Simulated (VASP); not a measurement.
# BeCu3TeBr3 (Pm) in VASP: notebook, part 2 of 2

VASP 6.6.1.

### Step 3. Single point, PBE (atoms displaced along a vibrational mode)

File INCAR:

```
PREC = Accurate
ENCUT = 520
EDIFF = 1E-7
ISMEAR = 0
SIGMA = 0.01
LREAL = F
LASPH = T
NELM = 60
ALGO = Normal
ISIF = 2
LWAVE = F
LCHARG = T
GGA = PE
LELF = T
LVHAR = T
NBANDS = 41
```

File KPOINTS:

```
regular mesh
0
Gamma
  8 8 4
```

File POSCAR:

```
BeCu3TeBr3
1.0
    2.8365710433      2.8365710433      0.0000000000
   -2.9198783072      2.9198783072      0.0000000000
    0.0000000000      0.0000000000     11.3558718091
Be Br Cu Te
1 3 3 1
Direct
    0.0000000000      0.1089764771      0.0041053265
    0.0000000000      0.4999324199      0.3818660114
    0.5000000000     -0.0023743584      0.6320044287
    0.0000000000      0.4887907067      0.8820627585
    0.5000000000      0.5007472719      0.2411571007
    0.0000000000      0.0001734306      0.4962096554
    0.5000000000      0.4991515337      0.7485152852
    0.5000000000      0.0008156875      0.1140794336
```

Potentials or basis: VASP PAW PBE potentials, release 64 (Be, Br, Cu, Te).

The run is started by

```bash
> cat potpaw_PBE.64/Be/POTCAR potpaw_PBE.64/Br/POTCAR potpaw_PBE.64/Cu/POTCAR potpaw_PBE.64/Te/POTCAR > POTCAR
> mpirun -np 1 vasp_std > vasp.out
```

OUTCAR:

```text
PREC = Accurate
   ENCUT = 520
   EDIFF = 1E-7
   ISMEAR = 0
   LREAL = F
   LASPH = T
   NELM = 60
   ISIF = 2
   GGA = PE

 ion  position               nearest neighbor table
   1  0.000  0.109  0.004-   4 2.09   8 2.40   8 2.40
   2  0.000  0.500  0.382-   6 2.44   6 2.44   5 2.56   5 2.56
   3  0.500  0.998  0.632-   7 2.45   7 2.46   6 2.53   6 2.53
   4  0.000  0.489  0.882-   1 2.09   7 2.51   7 2.51
   5  0.500  0.501  0.241-   8 2.52   8 2.52   2 2.56   2 2.56
   6  0.000  0.000  0.496-   2 2.44   2 2.44   3 2.53   3 2.53
   7  0.500  0.499  0.749-   3 2.45   3 2.46   4 2.51   4 2.51
   8  0.500  0.001  0.114-   1 2.40   1 2.40   5 2.52   5 2.52

[... 1269 lines left out ...]
  Total        0.8372606      0.8372606      0.5372630     -1.2392967      0.1711724     -0.1711715
  in kB        7.1311959      7.1311959      4.5760272    -10.5554556      1.4579255     -1.4579185
  external PRESSURE =       6.2794730 kB  Pullay stress =       0.0000000 kB

 VOLUME and BASIS-vectors are now :
 -----------------------------------------------------------------------------
  energy-cutoff  :      520.00
  volume of cell :      188.11
      direct lattice vectors                 reciprocal lattice vectors
     2.836571043  2.836571043  0.000000000     0.176269162  0.176269162  0.000000000
    -2.919878307  2.919878307  0.000000000    -0.171240013  0.171240013  0.000000000
     0.000000000  0.000000000 11.355871809     0.000000000  0.000000000  0.088060170

 POSITION                                       TOTAL-FORCE (eV/Angst)
 -----------------------------------------------------------------------------------
     -0.31820      0.31820      0.04662         0.338404     -0.338404      0.936750
     -1.45974      1.45974      4.33642        -0.009287      0.009287      0.025775
     -1.49466      4.33123      7.17696         0.044156     -0.044156      0.029131
     -1.42721      1.42721     10.01659        -0.252401      0.252401     -0.583228
     -0.04384      2.88041      2.73855         0.009475     -0.009475     -0.013995
     -0.00051      0.00051      5.63489         0.000086     -0.000086     -0.016711
     -0.03918      2.87575      8.50004         0.016415     -0.016415     -0.037314
      1.41590      1.42067      1.29547        -0.146850      0.146850     -0.340409
 -----------------------------------------------------------------------------------
    total drift:                               -0.000126      0.000126      0.000135

  FREE ENERGIE OF THE ION-ELECTRON SYSTEM (eV)
  ---------------------------------------------------
  free  energy   TOTEN  =       -25.0157641159 eV

  energy  without entropy=      -25.0157641159  energy(sigma->0) =      -25.01576412
```

OSZICAR:

```text
N       E                     dE             d eps       ncg     rms          rms(c)
DAV:   1     0.554116390455E+03    0.55412E+03   -0.24967E+04  7380   0.160E+03
DAV:   2     0.543426872722E+02   -0.49977E+03   -0.47696E+03  7454   0.365E+02
DAV:   3    -0.205157141315E+02   -0.74858E+02   -0.72180E+02 10079   0.161E+02
DAV:   4    -0.258028357305E+02   -0.52871E+01   -0.52531E+01 11088   0.437E+01
[... 10 lines left out ...]
DAV:  15    -0.250157662254E+02    0.22382E-04   -0.15160E-04 11150   0.276E-01    0.267E-02
DAV:  16    -0.250157643011E+02    0.19242E-05   -0.30423E-05 11784   0.689E-02    0.125E-02
DAV:  17    -0.250157639406E+02    0.36057E-06   -0.82263E-06 10751   0.544E-02    0.420E-03
DAV:  18    -0.250157641010E+02   -0.16039E-06   -0.13904E-06 10960   0.215E-02    0.184E-03
DAV:  19    -0.250157641159E+02   -0.14969E-07   -0.24142E-07  7220   0.113E-02
   1 F= -.25015764E+02 E0= -.25015764E+02  d E =-.355442E-56
```

stdout:

```text
POSCAR found type information on POSCAR BeBrCuTe
 POSCAR found :  4 types and       8 ions
 scaLAPACK will be used
 LDA part: xc-table for (Slater+PW92), standard interpolation
 POSCAR, INCAR and KPOINTS ok, starting setup
 FFT: planning ... GRIDC
 FFT: planning ... GRID_SOFT
 FFT: planning ... GRID
 WAVECAR not read
 entering main loop
```

It took 19 min on 1 thread of AMD EPYC 7R13, shared host; peak memory 0.7 GiB.

Results:

```yaml
Free_energy: -25.0158 eV
Pressure: 0.6 GPa
Largest_force: 1.052 eV/Å
Band_gap_on_the_k_mesh: 0.35 eV (least direct gap 0.55 eV)
```

Forces on the atoms (eV/Å):
```
Be   0.338 -0.338  0.937
Br  -0.009  0.009  0.026
Br   0.044 -0.044  0.029
Br  -0.252  0.252 -0.583
Cu   0.009 -0.009 -0.014
Cu   0.000  0.000 -0.017
Cu   0.016 -0.016 -0.037
Te  -0.147  0.147 -0.340
```

Caveat: the cell differs from its parent crystal (atoms displaced along a vibrational mode); spin-orbit coupling is left out, which moves the levels of the heavy elements; forces of over 1 eV/Å act on the atoms, so gaps and moduli don't describe the material at rest. A k mesh can miss the band edges.

### Step 4. Single point, PBE

This run uses another cell than the first one, of 24.28 Å³/atom.

File INCAR:

```
SYSTEM = BeCu3TeBr3
ALGO = Normal
EDIFF = 1E-6
ENCUT = 520
GGA = PE
ISIF = 2
ISMEAR = 0
LASPH = .TRUE.
LCHARG = .FALSE.
LREAL = .FALSE.
LWAVE = .FALSE.
NBANDS = 41
NELM = 60
PREC = Accurate
SIGMA = 0.01
```

File KPOINTS:

```
k-points
0
G
  8 8 4
  0 0 0
```

File POSCAR:

```
BeCu3TeBr3
1.0
    2.8336104873      2.8336104873      0.0000000000
   -3.0131528626      3.0131528626      0.1111133174
   -0.2160686946      0.2160686946     11.3807389050
Be Br Cu Te
1 3 3 1
Direct
    0.0000000000      0.1639059164      0.0228472201
    0.0000000000      0.5009959767      0.3845609914
    0.5000000000     -0.0374593106      0.6281391398
    0.0000000000      0.4758796701      0.8694355980
    0.5000000000      0.5103525608      0.2427295386
    0.0000000000     -0.0134360122      0.4926408067
    0.5000000000      0.4397064167      0.7382510630
    0.5000000000      0.0284730356      0.1213956424
```

The run is started by

```bash
> cat potpaw_PBE.64/Be/POTCAR potpaw_PBE.64/Br/POTCAR potpaw_PBE.64/Cu/POTCAR potpaw_PBE.64/Te/POTCAR > POTCAR
> mpirun -np 1 vasp_std > vasp.out
```

It took 23 min on 1 thread of Intel Xeon 8259CL, shared host; peak memory 0.76 GiB.

Results (log left out):

```
Free energy            : -25.1411 eV
Pressure               : 0.1 GPa
Largest force          : 0.013 eV/Å
Band gap on the k mesh : 0.80 eV (least direct gap 0.90 eV)
```

Forces in eV/Å, atoms in the order of the input:
```
Be  -0.003  0.003 -0.012
Br   0.000  0.000 -0.001
Br   0.001 -0.001 -0.001
Br  -0.005  0.005  0.002
Cu  -0.002  0.002  0.003
Cu   0.001 -0.001  0.001
Cu   0.000  0.000  0.000
Te   0.007 -0.007  0.008
```

Levels at points of the mesh, in eV from the valence-band top:
| k point | band 29 | band 30 | band 31 | band 32 | band 33 | band 34 |
| --- | --- | --- | --- | --- | --- | --- |
| (0.00, 0.00, 0.00) | -0.35 | -0.33 | -0.10 | 0.80 | 2.26 | 2.58 |
| (0.50, 0.00, 0.00) | -0.70 | -0.55 | 0.00 | 1.82 | 2.26 | 2.72 |
| (0.00, 0.50, 0.00) | -0.81 | -0.72 | -0.66 | 2.01 | 2.77 | 3.14 |
| (0.50, 0.50, 0.00) | -1.21 | -1.14 | -1.07 | 1.45 | 3.13 | 3.23 |
| (0.00, 0.00, 0.50) | -0.49 | -0.47 | -0.18 | 1.42 | 2.11 | 2.52 |
| (0.50, 0.00, 0.50) | -0.74 | -0.70 | 0.00 | 2.02 | 2.53 | 2.66 |
| (0.00, 0.50, 0.50) | -0.88 | -0.72 | -0.66 | 2.40 | 2.94 | 3.01 |
| (0.50, 0.50, 0.50) | -1.22 | -1.08 | -1.07 | 1.60 | 3.36 | 3.42 |

Caveat: spin-orbit coupling is left out, which moves the levels of the heavy elements.

### Step 5. Overview

| task | cell | cutoff (eV) | gap on the mesh (eV) | pressure (GPa) | largest force (eV/Å) |
| --- | --- | --- | --- | --- | --- |
| relaxation of cell and atoms | relaxed from a = 4.012, b = 4.129, c = 11.356 Å, 8 atoms, atomic positions A | 600 | 0.79 | 0.0 | - |
| single point | a = 4.012, b = 4.129, c = 11.356 Å, 8 atoms, atomic positions B | 520 | 0.35 | 0.6 | 1.05 |
| single point | a = 4.007, b = 4.263, c = 11.385 Å, angles 87.0, 90.0, 90.0°, 8 atoms, atomic positions C | 520 | 0.80 | 0.1 | 0.01 |

Alike in all rows: level PBE; potentials or basis VASP PAW PBE potentials, release 64 (Be, Br, Cu, Te); no spin polarisation; k mesh 8 × 8 × 4; smearing gaussian 0.01 eV.

Caveats: spin-orbit coupling is left out, which moves the levels of the heavy elements; forces of over 1 eV/Å act on the atoms, so gaps and moduli don't describe the material at rest (at least some runs).

Total energies depend on the potentials used, so only differences within one code and one set of settings carry meaning.
